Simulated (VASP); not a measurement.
Data:

```
CELL_PARAMETERS angstrom
     -2.21444     2.21444     3.36157
      2.21444    -2.21444     3.36157
      2.21444     2.21444    -3.36157
ATOMIC_POSITIONS crystal
  B  0.75000 0.25000 0.50000
  P  0.00000 0.00000 0.00000
  O  0.38541 0.25901 0.39046
  O  0.86855 0.99495 0.60954
  O  0.00505 0.61459 0.87360
  O  0.74099 0.13145 0.12640
```

These are PBE GGA, VASP's PBE PAW potentials (set 64) (plane waves; VASP) values and carry that method's errors. Numerical set-up: 520 eV cut-off, 9×9×9 Γ-centred mesh, Gaussian smearing of 0.010 eV, potentials B P O.

Problem. Give the direction-averaged independent-particle dielectric function (no local fields, no excitons; a broadening of 0.1 eV leaves a tail below the gap, and fine structure carries the noise of the k-mesh).

Solution. 
| ħω (eV) | ε₁ | ε₂ |
|---|---|---|
| 0.00 | 2.71 | 0.00 |
| 0.40 | 2.71 | 0.00 |
| 0.90 | 2.72 | 0.00 |
| 1.40 | 2.73 | 0.00 |
| 1.90 | 2.75 | 0.00 |
| 2.40 | 2.77 | 0.01 |
| 2.90 | 2.81 | 0.01 |
| 3.40 | 2.85 | 0.01 |
| 3.90 | 2.89 | 0.01 |
| 4.40 | 2.95 | 0.01 |
| 4.90 | 3.03 | 0.02 |
| 5.40 | 3.12 | 0.02 |
| 5.90 | 3.24 | 0.03 |
| 6.40 | 3.38 | 0.03 |
| 6.90 | 3.58 | 0.05 |
| 7.40 | 3.87 | 0.07 |
| 7.90 | 4.31 | 0.14 |
| 8.40 | 5.12 | 0.44 |
| 8.90 | 5.89 | 1.83 |
| 9.40 | 5.19 | 3.62 |
| 9.80 | 4.07 | 4.17 |
| 10.30 | 1.59 | 4.85 |
| 10.80 | 1.24 | 3.07 |
| 11.30 | 1.58 | 2.87 |
| 11.80 | 1.33 | 2.47 |
| 12.30 | 1.35 | 1.91 |
| 12.80 | 2.01 | 1.88 |
| 13.30 | 1.81 | 2.15 |
| 13.80 | 1.79 | 2.13 |
| 14.30 | 1.92 | 1.83 |
| 14.80 | 2.75 | 2.44 |
| 15.30 | 1.59 | 3.70 |
| 15.80 | 0.77 | 3.53 |
| 16.30 | 0.27 | 2.97 |
| 16.80 | -0.06 | 2.36 |
| 17.30 | -0.06 | 1.84 |
| 17.80 | 0.43 | 2.04 |
| 18.30 | 0.05 | 1.62 |
| 18.80 | 0.29 | 1.57 |
| 19.30 | 0.24 | 1.55 |
ε₂ peaks at 10.2 eV (height 5.3), 15.2 eV (height 3.8); ε₁(0) averages 2.71, so the electronic refractive index below the gap tends to √2.71 = 1.65.

The compound is BPO4 in the sg82 structure. It was relaxed first, which changed the volume by +5 %.
